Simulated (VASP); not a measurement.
## Input and output of a VASP PBE single-point calculation on Cu2Te (distorted antifluorite)

INCAR

```
SIGMA = 0.02
LCHARG = .FALSE.
NELM = 120
IBRION = -1
LREAL = .FALSE.
EDIFF = 1E-7
GGA = PE
NBANDS = 21
LWAVE = .FALSE.
ENCUT = 520
ISIF = 2
NSW = 0
ISMEAR = -1
PREC = Accurate
LASPH = .TRUE.
```

KPOINTS

```
KPOINTS created by Atomic Simulation Environment
0
Gamma
6 6 6
0 0 0
```

POSCAR

```
Te Cu
 1.0000000000000000
     0.1215000000000000    3.0874999999999999    3.0621000000000000
     3.1814000000000000    0.0651000000000000    3.1185999999999998
     3.2038000000000002    3.1663000000000001    0.0426000000000000
 Te  Cu
   1   2
Cartesian
  2.9766978499999999  0.2485131100000000  3.0841869099999997
  1.3923615200000001  1.5749635800000001  1.4321478399999998
  4.8617888599999999  4.7053421400000000  4.6721830599999992
```

VASP ran with the recommended PBE PAW datasets (28 valence electrons in the cell).

Command

```
mpirun -np 1 vasp_std
```

OSZICAR

```
N       E                     dE             d eps       ncg     rms          rms(c)
DAV:   1     0.183973276038E+03    0.18397E+03   -0.12175E+04  4704   0.171E+03
DAV:   2     0.253939470855E+00   -0.18372E+03   -0.17559E+03  4734   0.308E+02
DAV:   3    -0.108333766143E+02   -0.11087E+02   -0.10713E+02  5802   0.100E+02
DAV:   4    -0.111534906931E+02   -0.32011E+00   -0.31961E+00  6133   0.151E+01
DAV:   5    -0.111669492769E+02   -0.13459E-01   -0.13458E-01  6553   0.284E+00    0.112E+01
DAV:   6    -0.110372728907E+02    0.12968E+00   -0.16271E+01  5459   0.908E+01    0.703E+00
DAV:   7    -0.101400886296E+02    0.89718E+00   -0.38410E+00  5424   0.517E+01    0.264E+00
DAV:   8    -0.101492607595E+02   -0.91721E-02   -0.22482E-01  7486   0.735E+00    0.114E+00
DAV:   9    -0.101370470069E+02    0.12214E-01   -0.48655E-02  5664   0.522E+00    0.227E-01
DAV:  10    -0.101373946484E+02   -0.34764E-03   -0.24590E-03  7501   0.151E+00    0.170E-01
DAV:  11    -0.101373733999E+02    0.21248E-04   -0.36013E-04  7364   0.991E-01    0.102E-01
DAV:  12    -0.101373234205E+02    0.49979E-04   -0.65559E-04  6280   0.591E-01    0.240E-02
DAV:  13    -0.101373199025E+02    0.35181E-05   -0.48347E-05  7469   0.156E-01    0.131E-02
DAV:  14    -0.101373207113E+02   -0.80884E-06   -0.51151E-06  5618   0.346E-02    0.259E-03
DAV:  15    -0.101373206787E+02    0.32609E-07   -0.43220E-07  5806   0.715E-03
   1 F= -.10137321E+02 E0= -.10137142E+02  d E =-.358292E-03
```

From OUTCAR

```
k-points           NKPTS =    112   k-points in BZ     NKDIM =    112   number of bands    NBANDS=     21

   NELECT =      28.0000    total number of electrons

   dimension x,y,z NGX =    32 NGY =   36 NGZ =   36
   dimension x,y,z NGXF=    64 NGYF=   72 NGZF=   72

  energy-cutoff  :      520.00
  volume of cell :       59.44
      direct lattice vectors                 reciprocal lattice vectors
     0.121500000  3.087500000  3.062100000    -0.166085363  0.165819420  0.165968424
     3.181400000  0.065100000  3.118600000     0.160909309 -0.164967042  0.159950773
     3.203800000  3.166300000  0.042600000     0.158643641  0.157525154 -0.165126585

 k-points in reciprocal lattice and weights: KPOINTS created by Atomic Simulation Env
   0.00000000  0.00000000  0.00000000       0.005
   0.16666667  0.00000000 -0.00000000       0.009
   0.33333333  0.00000000 -0.00000000       0.009
   0.50000000  0.00000000 -0.00000000       0.005
   0.00000000  0.16666667  0.00000000       0.009
   0.16666667  0.16666667 -0.00000000       0.009
   0.33333333  0.16666667 -0.00000000       0.009
   0.50000000  0.16666667 -0.00000000       0.009
   ...

 E-fermi :   6.8666

 k-point     1 :       0.0000    0.0000    0.0000
  band No.  band energies     occupation
      1      -6.4642      2.00000
      2       1.9496      2.00000
      3       2.1041      2.00000
      4       2.3708      2.00000
      5       3.3469      2.00000
      6       3.4136      2.00000
      7       4.1721      2.00000
      8       4.2090      2.00000
      9       4.2439      2.00000
     10       4.5030      2.00000
     11       4.5248      2.00000
     12       6.5900      2.00000
     13       6.8268      1.75973
     14       6.9283      0.08744
     15       7.1774      0.00000
     16       9.1031      0.00000
     17       9.5929      0.00000
     18       9.9612      0.00000
     19      11.2144      0.00000
     20      14.2489      0.00000
     21      14.4936      0.00000

 k-point     2 :       0.1667    0.0000   -0.0000
  band No.  band energies     occupation
      1      -6.2595      2.00000
      2       1.6177      2.00000
      3       2.0794      2.00000
      4       2.3754      2.00000
      5       3.4046      2.00000
      6       3.4734      2.00000
      7       4.0570      2.00000
      8       4.1591      2.00000
      9       4.1834      2.00000
     10       4.4000      2.00000
     11       4.4422      2.00000
     12       5.4615      2.00000
     13       6.4025      2.00000
     14       6.6120      1.99999
     15       7.4628      0.00000
     16       9.7116      0.00000
     17       9.9283      0.00000
     18      10.1941      0.00000
     19      12.6985      0.00000
     20      13.3791      0.00000
     21      13.5058      0.00000

 k-point     3 :       0.3333    0.0000   -0.0000
  band No.  band energies     occupation
      1      -5.7755      2.00000
      2       0.6556      2.00000
      3       2.2079      2.00000
      4       2.4032      2.00000
      5       3.5424      2.00000
      6       3.6491      2.00000
      7       3.8205      2.00000
      8       3.9754      2.00000
      9       4.0195      2.00000
     10       4.1453      2.00000
     11       4.2595      2.00000
     12       4.4617      2.00000
     13       5.9271      2.00000
     14       6.2895      2.00000
     15       7.0166      0.00110
     16      10.1673      0.00000
     17      10.4836      0.00000
     18      12.0603      0.00000
     19      12.3618      0.00000
     20      13.8968      0.00000
     21      14.1646      0.00000

 k-point     4 :       0.5000    0.0000   -0.0000
  band No.  band energies     occupation
      1      -5.4770      2.00000
      2       0.0952      2.00000
      3       2.2793      2.00000
      4       2.4268      2.00000
      5       3.5956      2.00000
      6       3.7321      2.00000
      7       3.7918      2.00000
      8       3.8408      2.00000
      9       3.9105      2.00000
     10       3.9994      2.00000
     11       4.1148      2.00000
     12       4.2003      2.00000
     13       5.7688      2.00000
     14       6.1943      2.00000
     15       6.8692      0.93687
     16       9.9610      0.00000
     17      10.4335      0.00000
     18      12.0736      0.00000
     19      14.1974      0.00000
     20      15.9140      0.00000
     21      16.0599      0.00000

 k-point     5 :       0.0000    0.1667    0.0000
  band No.  band energies     occupation
      1      -6.2851      2.00000
      2       1.8804      2.00000
      3       2.0108      2.00000
      4       2.1514      2.00000
      5       3.3975      2.00000
      6       3.4490      2.00000
      7       4.0986      2.00000
      8       4.1682      2.00000
      9       4.2017      2.00000
     10       4.4011      2.00000
     11       4.4183      2.00000
     12       5.4680      2.00000
     13       6.5395      2.00000
     14       6.7126      1.99909
     15       7.4711      0.00000
     16       9.4921      0.00000
     17       9.9016      0.00000
     18      10.3198      0.00000
     19      12.7370      0.00000
     20      13.5507      0.00000
     21      13.8829      0.00000

 k-point     6 :       0.1667    0.1667   -0.0000
  band No.  band energies     occupation
      1      -6.2111      2.00000
      2       1.5604      2.00000
      3       2.0785      2.00000
      4       2.3377      2.00000
      5       3.4149      2.00000
      6       3.4839      2.00000
      7       4.0061      2.00000
      8       4.1381      2.00000
      9       4.1953      2.00000
     10       4.2902      2.00000
     11       4.5093      2.00000
     12       5.5565      2.00000
     13       5.9231      2.00000
     14       6.1876      2.00000
     15       8.1136      0.00000
     16       8.8681      0.00000
     17      10.5684      0.00000
     18      10.9110      0.00000
     19      12.2743      0.00000
     20      13.5553      0.00000
     21      15.0757      0.00000

 k-point     7 :       0.3333    0.1667   -0.0000
  band No.  band energies     occupation
      1      -5.8123      2.00000
      2       0.8444      2.00000
      3       2.1770      2.00000
      4       2.3599      2.00000
      5       3.4861      2.00000
      6       3.6096      2.00000
      7       3.7559      2.00000
      8       3.9809      2.00000
      9       4.0337      2.00000
     10       4.2015      2.00000
     11       4.3694      2.00000
     12       4.7827      2.00000
     13       5.3814      2.00000
     14       5.6340      2.00000
     15       8.0199      0.00000
     16       9.7327      0.00000
     17      10.5406      0.00000
     18      11.5009      0.00000
     19      13.4008      0.00000
     20      14.2997      0.00000
     21      15.0503      0.00000

 k-point     8 :       0.5000    0.1667   -0.0000
  band No.  band energies     occupation
      1      -5.4270      2.00000
      2       0.2879      2.00000
      3       2.0138      2.00000
      4       2.3187      2.00000
      5       3.5668      2.00000
      6       3.6424      2.00000
      7       3.7205      2.00000
      8       3.8833      2.00000
      9       3.9799      2.00000
     10       4.0344      2.00000
     11       4.1716      2.00000
     12       4.2776      2.00000
     13       5.2716      2.00000
     14       5.4645      2.00000
     15       7.8462      0.00000
     16       9.6940      0.00000
     17      11.3269      0.00000
     18      12.3470      0.00000
     19      14.0482      0.00000
     20      15.1066      0.00000
     21      15.9498      0.00000

 k-point     9 :      -0.3333    0.1667    0.0000
  band No.  band energies     occupation
      1      -5.5364      2.00000
      2       0.5275      2.00000
      3       1.9031      2.00000
      4       2.2813      2.00000
      5       3.5944      2.00000
      6       3.6859      2.00000
      7       3.7856      2.00000
      8       3.9000      2.00000
      9       3.9577      2.00000
     10       4.0883      2.00000
     11       4.1764      2.00000
     12       4.3938      2.00000
     13       5.1850      2.00000
     14       5.7921      2.00000
     15       7.8912      0.00000
     16       9.6992      0.00000
     17      11.1412      0.00000
     18      12.0466      0.00000
     19      13.2543      0.00000
     20      14.1642      0.00000
     21      15.8682      0.00000

 ...

  Total        0.5950495      0.4312020      0.8062335     -0.8688241      1.2886075     -0.9306507
  in kB       16.0400344     11.6233950     21.7326683    -23.4198462     34.7354429    -25.0864326
  external PRESSURE =      16.4653659 kB  Pullay stress =       0.0000000 kB

 POSITION                                       TOTAL-FORCE (eV/Angst)
 -----------------------------------------------------------------------------------
      2.97670      0.24851      3.08419         0.398374     -0.698332     -0.764528
      1.39236      1.57496      1.43215         0.164698      0.107748      0.042749
      4.86179      4.70534      4.67218        -0.563073      0.590584      0.721779
 -----------------------------------------------------------------------------------
    total drift:                               -0.000311     -0.000368     -0.000013

  FREE ENERGIE OF THE ION-ELECTRON SYSTEM (eV)
  ---------------------------------------------------
  free  energy   TOTEN  =       -10.1373206787 eV

  energy  without entropy=      -10.1369623869  energy(sigma->0) =      -10.13714153
```

```json
{
 "gap between bands v and c on the k mesh": "-0.07 eV (bands overlap: a metal)",
 "least direct gap on the k mesh": "0.25 eV",
 "pressure": "1.6 GPa",
 "largest force": "1.11 eV/Å"
}
```

Band v is the last that the valence electrons fill when counted band by band, and c is the next.

The run took about 2.7 min on one core of a shared host (Intel Xeon Platinum 8488C) and held 0.28 GiB at most.
